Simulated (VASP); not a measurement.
Wanted: the native input for a VASP 6.6.1 run.

```
Task                   : single point
Functional             : LDA
Potentials or basis    : VASP PAW LDA potentials, release 64 (Cu, C)
Cutoff                 : 520 eV
k mesh                 : 12 × 12 × 1
Occupations            : fermi-dirac, width 0.05 eV
Spin                   : no spin polarisation
Further INCAR settings : ALGO = Normal; EDIFF = 1e-06; NBANDS = 40
```

The structure of Cu5C2 lies in POSCAR:

```
Cu5C2
1.0
    2.5560000000      0.0000000000      0.0000000000
   -1.2780000000      2.2135609321      0.0000000000
    0.0000000000      0.0000000000     24.7480000000
Cu C
5 2
Direct
    0.0000000000      0.0000000000      0.2626474867
    0.3333333333      0.6666666667      0.3469775335
    0.6666666667      0.3333333333      0.4313075804
    0.0000000000      0.0000000000      0.5156376273
    0.3333333333      0.6666666667      0.5999676742
    0.3333333333      0.6666666667      0.7373525133
    0.6666666667      0.3333333333      0.7373525133
```

The cell was built by a generator and needn't be a form met in nature.

One way to write it, as run:

INCAR

```
SYSTEM = Cu5C2
ALGO = Normal
EDIFF = 1E-6
ENCUT = 520
GGA = CA
ISIF = 2
ISMEAR = -1
LASPH = .True.
LCHARG = .False.
LREAL = .False.
LWAVE = .False.
NBANDS = 40
NELM = 80
PREC = Accurate
SIGMA = 0.05
```

KPOINTS

```
k-points
0
Gamma
  12 12 1
  0 0 0
```

Potentials or basis: VASP PAW LDA potentials, release 64 (Cu, C).

Launch:

```sh
$ cat potpaw_LDA.64/Cu/POTCAR potpaw_LDA.64/C/POTCAR > POTCAR
$ mpirun -np 1 vasp_std > vasp.out
```

Results of the run:

```json
{
  "Largest force": "0.493 eV/Å",
  "Band gap on the k mesh": "none (metal or under the smearing width)"
}
```

Wall time 100 s on 1 thread of Intel(R) Xeon(R) 6975P-C (Granite Rapids) (shared host), peak memory 0.26 GiB.
